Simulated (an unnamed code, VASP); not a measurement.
# SiTe2 in two plane-wave programs, part 2 of 2

One calculation is typed for both programs; each brings its own data sets. How far apart do they land? Of the first pair: The structure shown is the start of the unnamed-code relaxation below; VASP solves that cell, so the two are compared at the walk's first step.

VASP 6.6.1 and the unnamed code.

So far: Starting point; the unnamed code: relaxation, LDA; VASP: single point, LDA, start cell, pair 1.

## 3. VASP: single point, LDA, start cell, pair 1 (continued)

Level of this step: LDA; plane waves and PAW (Si, Te) (VASP).

Numbers of over 12 decimals in the logs are rounded to 6 here.

Parts of OUTCAR (step 3):

```text
ion  position               nearest neighbor table
   1  0.333  0.667  0.268-   3 2.78   3 2.78   2 2.78   2 2.78   3 2.78   2 2.78
   2  0.667  0.333  0.326-   1 2.78   1 2.78   1 2.78   3 3.60
   3  0.667  0.333  0.210-   1 2.78   1 2.78   1 2.78   2 3.60

  LATTYP: Found a hexagonal cell.
 ALAT       =     3.6799980000
 C/A-ratio  =     8.4239225130

 Subroutine GETGRP returns: Found 12 space group operations
 (whereof  6 operations were pure point group operations)

The static configuration has the point symmetry C_3v.
 The point group associated with its full space group is D_3h.

 Found     19 irreducible k-points:

   k-points           NKPTS =     19   k-points in BZ     NKDIM =     19   number of bands    NBANDS=     14

   dimension x,y,z NGX =    24 NGY =   24 NGZ =  210
   dimension x,y,z NGXF=    48 NGYF=   48 NGZF=  420

   ENCUT  =  400.0 eV  29.40 Ry    5.42 a.u.   6.00  6.00 50.55*2*pi/ulx,y,z

   NELECT =      16.0000    total number of electrons

 k-points in reciprocal lattice and weights: Automatic mesh
   0.00000000  0.00000000  0.00000000       0.007
   0.08333333  0.00000000  0.00000000       0.042
   0.16666667  0.00000000  0.00000000       0.042
   0.25000000  0.00000000  0.00000000       0.042
   0.33333333  0.00000000  0.00000000       0.042
   0.41666667  0.00000000  0.00000000       0.042
   0.50000000  0.00000000  0.00000000       0.021
   0.08333333  0.08333333  0.00000000       0.042
   0.16666667  0.08333333  0.00000000       0.083
[...]
0.33333333  0.25000000  0.00000000       0.083
   0.33333333  0.33333333  0.00000000       0.014

 dipolmoment           0.000000      0.000000      0.000003 electrons x Angstroem

 average (electrostatic) potential at core
       1 -94.2345       2 -97.7567       3 -97.7567

 E-fermi :  -2.7627

 k-point     1 :       0.0000    0.0000    0.0000
  band No.  band energies     occupation
    ...
      2     -14.5299      2.00000
      3      -9.3332      2.00000
      4      -5.1477      2.00000
      5      -2.8372      1.70829
      6      -2.8372      1.70829
      7      -1.6042      0.00000
      8      -1.4173      0.00000
      9      -1.4173      0.00000
     10       0.3672      0.00000
     11       0.3672      0.00000
    ...

 k-point     2 :       0.0833    0.0000    0.0000
  band No.  band energies     occupation
    ...
      2     -14.4528      2.00000
      3      -9.2814      2.00000
      4      -5.0819      2.00000
      5      -3.8010      2.00000
      6      -3.0566      1.99997
      7      -2.1194      0.00000
      8      -1.5629      0.00000
      9      -1.1035      0.00000
     10       0.2100      0.00000
     11       0.6057      0.00000
    ...

 k-point     3 :       0.1667    0.0000    0.0000
  band No.  band energies     occupation
    ...
      3      -9.1594      2.00000
      4      -5.2142      2.00000
      5      -4.9397      2.00000
      6      -3.5303      2.00000
      7      -3.4024      2.00000
      8      -1.9170      0.00000
      9      -1.2333      0.00000
     10       0.1952      0.00000
     11       1.0633      0.00000
     12       1.8386      0.00000
    ...

  Total       -2.2367875     -2.2367878      0.2738640      0.0000000      0.0000000     -0.0000000
  in kB       -9.8570628     -9.8570643      1.2068626      0.0000000      0.0000000     -0.0000000
  external PRESSURE =      -6.1690882 kB  Pullay stress =       0.0000000 kB

  energy-cutoff  :      400.00
  volume of cell :      363.57
      direct lattice vectors                 reciprocal lattice vectors
     3.679998000  0.000000000  0.000000000     0.271739278  0.156888733  0.000000000
    -1.839999000  3.186972000  0.000000000     0.000000000  0.313777467  0.000000000
     0.000000000  0.000000000 31.000018000     0.000000000  0.000000000  0.032258046

 POSITION                                       TOTAL-FORCE (eV/Angst)
 -----------------------------------------------------------------------------------
     -0.00000      2.12465      8.30000         0.000000     -0.000000      0.000000
      1.84000      1.06232     10.10000        -0.000000      0.000000      0.079165
      1.84000      1.06232      6.50000        -0.000000      0.000000     -0.079165
 -----------------------------------------------------------------------------------
    total drift:                                0.000000      0.000000      0.000025

  FREE ENERGIE OF THE ION-ELECTRON SYSTEM (eV)
  ---------------------------------------------------
  free  energy   TOTEN  =       -12.5178541469 eV

  energy  without entropy=      -12.4988314651  energy(sigma->0) =      -12.50834281

 vacuum level on the upper side and lower side of the slab         2.608         2.608

 total charge
# of ion       s       p       d       tot
------------------------------------------
    1        0.836   0.680   0.000   1.515
    2        1.412   1.889   0.044   3.346
    3        1.412   1.889   0.044   3.346
--------------------------------------------------
tot          3.659   4.459   0.089   8.207

[... 3 further parts left out ...]
```

The run ends at a pressure of -0.62 GPa, with forces up to 0.079 eV/Å.

## 4. Side by side

Known differences besides the potentials themselves: the two LDA forms differ slightly; the unnamed code cuts the interaction across the vacuum, VASP repeats the sheet with a dipole correction (LDIPOL); the data sets hold 36 valence electrons in the unnamed code (on its NC files) and 16 in VASP; VASP's log shows a relativistic correction to its local exchange, the unnamed code's none; the unnamed code takes its cutoff from its data sets, VASP runs at 400 eV. Total energies have different zeros and are not compared.

Forces (eV/Å; atoms numbered as in POSCAR):

| atom | unnamed code x, y, z | VASP x, y, z |
| --- | --- | --- |
| Si1 | 0.000, 0.000, 0.000 | 0.000, 0.000, 0.000 |
| Te2 | 0.000, 0.000, 0.044 | 0.000, 0.000, 0.079 |
| Te3 | 0.000, 0.000, -0.044 | 0.000, 0.000, -0.079 |

The forces differ by 17 meV/Å r.m.s., which is 44.3 % of the r.m.s. force of 0.037 eV/Å (both taken over all components). Where the cell holds vacuum, a pressure given here is an average over it and none of the material.

## 5. The unnamed code: relaxation, LDA

This run makes the geometry at which the two programs are then compared.

The structure compared here is the end of the unnamed-code relaxation.

This is the run of step 2 again, met here at its other cell.

## 6. VASP: single point, LDA, relaxed cell, pair 2

The same cell, functional (in two slightly different forms), mesh and smearing now go to VASP, with its own data sets.

File INCAR:

```
SYSTEM = SiTe2
PREC = Accurate
ENCUT = 400
EDIFF = 1E-06
NELM = 120
ISMEAR = 0
SIGMA = 0.1
LREAL = .FALSE.
ALGO = Normal
GGA = CA
NBANDS = 14
LORBIT = 11
LWAVE = .FALSE.
LCHARG = .FALSE.
ISIF = 2
LDIPOL = .TRUE.
IDIPOL = 3
DIPOL = 0.5 0.5 0.268
LVHAR = .TRUE.
LASPH = .TRUE.
GGA_COMPAT = .FALSE.
NELMDL = -8
KPAR = 2
```

File POSCAR:

```
SiTe2
1.0
    3.4940583711      0.0000000000      0.0000000000
   -1.7470291856      3.0259433117      0.0000000000
    0.0000000000      0.0000000000     31.0000176000
Si Te
1 2
Direct
    0.3333333333      0.6666666667      0.2677417835
    0.6666666667      0.3333333333      0.3284739096
    0.6666666667      0.3333333333      0.2070096573
```

File KPOINTS:

```
Automatic mesh
0
Gamma
12 12 1
0 0 0
```

Potentials, in the order of the species: Si and Te (LDA family, release 64).

Started as:

```console
$ mpirun -np 2 vasp_std
```

Output:

```text
[... set-up lines as in an earlier step ...]
 entering main loop
       N       E                     dE             d eps       ncg     rms          rms(c)
DAV:   1     0.967268379003E+02    0.96727E+02   -0.38352E+03   532   0.617E+02
DAV:   2    -0.329007783774E+01   -0.10002E+03   -0.91626E+02   830   0.122E+02
DAV:   3    -0.125086795213E+02   -0.92186E+01   -0.89823E+01   710   0.458E+01
DAV:   4    -0.127959356151E+02   -0.28726E+00   -0.28663E+00   766   0.100E+01
[...]
DAV:  22    -0.126650181020E+02   -0.20602E-05   -0.38172E-08   510   0.681E-04    0.242E-04
DAV:  23    -0.126650198973E+02   -0.17953E-05   -0.33676E-08   498   0.516E-04    0.202E-04
DAV:  24    -0.126650202014E+02   -0.30416E-06   -0.24780E-09   470   0.202E-04
   1 F= -.12665020E+02 E0= -.12658020E+02  d E =-.140003E-01
```

From OUTCAR (step 6):

```text
  Total        0.0618071      0.0618071      0.1226801     -0.0000000      0.0000000     -0.0000000
  in kB        0.3021317      0.3021317      0.5996967     -0.0000000      0.0000000     -0.0000000
  external PRESSURE =       0.4013200 kB  Pullay stress =       0.0000000 kB

 POSITION                                       TOTAL-FORCE (eV/Angst)
 -----------------------------------------------------------------------------------
     -0.00000      2.01730      8.30000         0.000000     -0.000000      0.000000
      1.74703      1.00865     10.18270         0.000000      0.000000      0.035947
      1.74703      1.00865      6.41730        -0.000000      0.000000     -0.035947
 -----------------------------------------------------------------------------------
    total drift:                               -0.000000      0.000000      0.000035

  FREE ENERGIE OF THE ION-ELECTRON SYSTEM (eV)
  ---------------------------------------------------
  free  energy   TOTEN  =       -12.6650202014 eV

  energy  without entropy=      -12.6510199427  energy(sigma->0) =      -12.65802007

[... 1 part as in an earlier step ...]

[... 2 further parts left out ...]
[key lines of the parts left out:]
E-fermi :  -2.1963
```

The run ends at a pressure of 0.04 GPa, with forces up to 0.036 eV/Å.

## 7. Comparison

What differs besides the data sets and the points named for the pairs above, as far as they apply: the data sets hold 36 valence electrons in the unnamed code (on its NC files) and 16 in VASP. Total energies have different zeros and are not compared.

The largest component of a force difference here is 34 meV/Å. Where the cell holds vacuum, a pressure given here is an average over it and none of the material.

## 8. Summary of results

| Quantity | Value |
| --- | --- |
| r.m.s. force difference (single point, LDA, start cell, pair 1) | 17 meV/Å |
| r.m.s. force difference (single point, LDA, relaxed cell, pair 2) | 16 meV/Å |

What this shows: The r.m.s. force difference is 17 meV/Å (single point, LDA, start cell, pair 1), beyond the 12 meV/Å picked in this series as the mark of a large difference. The data sets hold unlike numbers of valence electrons (36 in the unnamed code and 16 in VASP), so part of the differences may come from the potentials. What causes the difference of the single point, LDA, start cell, pair 1 pair stays open here. What causes the difference of the single point, LDA, relaxed cell, pair 2 pair stays open here. How closely two codes agree says nothing of how well the functional describes the real material.

[Lines on the potential files, build, host, timing and source positions are cut from VASP's logs without a mark.]

[Logs are printed without paths, hosts, clocks, repeated set-up lines and the standing remarks that a program may print on its own settings, such as how far it seeks lower states.]

[Hosts, paths, dates, database ids (printed as entryN), source tags and the programs' standing remarks are cut or masked in the printed files.]

[VASP runs that did not converge can be left out without a line of their own.]
